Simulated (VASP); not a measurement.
Level of theory: LDA (Ceperley-Alder, Perdew-Zunger), VASP's LDA PAW potentials (set 64) (plane waves; VASP).

VASP input:

**INCAR**
```
ALGO = All
EDIFF = 1E-6
ENCUT = 520
ISMEAR = 0
ISPIN = 2
ISYM = 0
LASPH = T
LCHARG = F
LMAXMIX = 4
LORBIT = 10
LREAL = F
LWAVE = F
MAGMOM = 3
NELM = 200
NUPDOWN = 3
PREC = Normal
SIGMA = 0.01
SYSTEM = As atom
```

**POSCAR**
```
As atom
1
   12.0000000000     0.0000000000     0.0000000000
    0.0000000000    12.5000000000     0.0000000000
    0.0000000000     0.0000000000    13.0000000000
As
1
Direct
  0.0000000000   0.0000000000   0.0000000000
```

**KPOINTS**
```
Automatic mesh
0
Gamma
1 1 1
0 0 0
```

POTCAR, in this order: As (LDA.64 set). Program: vasp_gam. Read from the step before: WAVECAR.

The run wrote:

**OUTCAR**
```
 ion  position               nearest neighbor table
   1  0.000  0.000  0.000-
 Subroutine IBZKPT returns following result:
 Found      1 irreducible k-points:

 Following reciprocal coordinates:
            Coordinates               Weight
  0.000000  0.000000  0.000000      1.000000
   k-points           NKPTS =      1   k-points in BZ     NKDIM =      1   number of bands    NBANDS=      8
   number of dos      NEDOS =    301   number of ions     NIONS =      1
   total plane-waves  NPLWV = 392000
   dimension x,y,z NGX =    70 NGY =   70 NGZ =   80
   dimension x,y,z NGXF=   140 NGYF=  140 NGZF=  160
   ions per type =               1
   PREC   = normal    normal or accurate (medium, high low for compatibility)
   ISTART =      1    job   : 0-new  1-cont  2-samecut
   ICHARG =      0    charge: 1-file 2-atom 10-const
   ISPIN  =      2    spin polarized calculation?
   LNONCOLLINEAR =      F non collinear calculations
   LSORBIT =      F    spin-orbit coupling
   INIWAV =      1    electr: 0-lowe 1-rand  2-diag
   ENCUT  =  520.0 eV  38.22 Ry    6.18 a.u.  22.31 23.24 24.17*2*pi/ulx,y,z
   NELM   =    200;   NELMIN=  2; NELMDL=  0     # of ELM steps
   EDIFF  = 0.1E-05   stopping-criterion for ELM
   LREAL  =      F    real-space projection
   NLSPLINE    = F    spline interpolate recip. space projectors
   LMAXMIX     =    4 max onsite mixed and CHGCAR
   VOSKOWN=      0    Vosko Wilk Nusair interpolation
   EDIFFG = 0.1E-04   stopping-criterion for IOM
   NSW    =      0    number of steps for IOM
   NBLOCK =      1;   KBLOCK =      1    inner block; outer block
   IBRION =     -1    ionic relax: 0-MD 1-quasi-New 2-CG
   NFREE  =      0    steps in history (QN), initial steepest desc. (CG)
   ISIF   =      2    stress and relaxation
   ISYM   =      0    0-nonsym 1-usesym 2-fastsym
   TEIN   =    0.0    initial temperature
   TEBEG  =    0.0;   TEEND  =   0.0 temperature during run
   SMASS  =  -3.00    Nose mass-parameter (am)
   PSTRESS=    0.0 pullay stress
   NELECT =       5.0000    total number of electrons
   EFERMI =   0.00;   METHOD = LEGACY
   ISMEAR =     0;   SIGMA  =   0.01  broadening in eV -4-tet -1-fermi 0-gaus
   IALGO  =     58    algorithm
   LDIAG  =      T    sub-space diagonalisation (order eigenvalues)
   IMIX   =      4    mixing-type and parameters
     AMIX     =   0.40;   BMIX     =  1.00
     AMIX_MAG =   1.60;   BMIX_MAG =  1.00
     AMIN     =   0.10
   GGA     = CA    functional components
   VOSKOWN =     0    Vosko Wilk Nusair interpolation
   LHFCALC =     F    Hartree Fock is set to
   LHFONE  =     F    Hartree Fock one center treatment
   AEXX    =    0.0000 exact exchange contribution
   IVDW    =     0    specifies the selected vdW correction
   LEPSILON=     F    determine dielectric tensor
   LRPA    =     F    only Hartree local field effects (RPA)
  energy-cutoff  :      520.00
  volume of cell :     1950.00
      direct lattice vectors                 reciprocal lattice vectors
    12.000000000  0.000000000  0.000000000     0.083333333  0.000000000  0.000000000
     0.000000000 12.500000000  0.000000000     0.000000000  0.080000000  0.000000000
     0.000000000  0.000000000 13.000000000     0.000000000  0.000000000  0.076923077
 k-point     1 :   0.0000 0.0000 0.0000  plane waves:   26244
 maximum number of plane-waves:     26244
```

### OSZICAR
```
       N       E                     dE             d eps       ncg     rms           ort
SDA:   1    -0.131739635645E+01   -0.13174E+01    0.00000E+00     8   0.142E-08   0.000E+00
SDA:   2    -0.131739635647E+01   -0.13017E-10   -0.69015E-09     8   0.129E-08  -0.134E-08
   1 F= -.13173964E+01 E0= -.13173964E+01  d E =-.104626E-28  mag=     3.0000
```

OUTCAR:
```
------------------------ aborting loop because EDIFF is reached ----------------------------------------
  FORCE on cell =-STRESS in cart. coord.  units (eV):
  Direction    XX          YY          ZZ          XY          YZ          ZX
  --------------------------------------------------------------------------------------
  Total       -0.0003415      0.0000961     -0.0001836     -0.0000001      0.0000000      0.0000000
  in kB       -0.0002805      0.0000790     -0.0001508     -0.0000000      0.0000000      0.0000000
  external PRESSURE =      -0.0001175 kB  Pullay stress =       0.0000000 kB
  volume of cell :     1950.00
      direct lattice vectors                 reciprocal lattice vectors
    12.000000000  0.000000000  0.000000000     0.083333333  0.000000000  0.000000000
     0.000000000 12.500000000  0.000000000     0.000000000  0.080000000  0.000000000
     0.000000000  0.000000000 13.000000000     0.000000000  0.000000000  0.076923077
 POSITION                                       TOTAL-FORCE (eV/Angst)
 -----------------------------------------------------------------------------------
      0.00000      0.00000      0.00000        -0.000000      0.000001      0.000000
 -----------------------------------------------------------------------------------
    total drift:                               -0.000000      0.000001      0.000000
  FREE ENERGIE OF THE ION-ELECTRON SYSTEM (eV)
  ---------------------------------------------------
  free  energy   TOTEN  =        -1.3173963565 eV

  energy  without entropy=       -1.3173963565  energy(sigma->0) =       -1.31739636

 total charge

# of ion       s       p       d       tot
------------------------------------------
    1        1.328   1.248   0.000   2.576

 magnetization (x)

# of ion       s       p       d       tot
------------------------------------------
    1        0.009   1.248  -0.000   1.258
```
(Selected blocks of OUTCAR.)

The atom is in its ground-state configuration: a half-filled p shell with three parallel spins.

The cell is a free atom in a box.
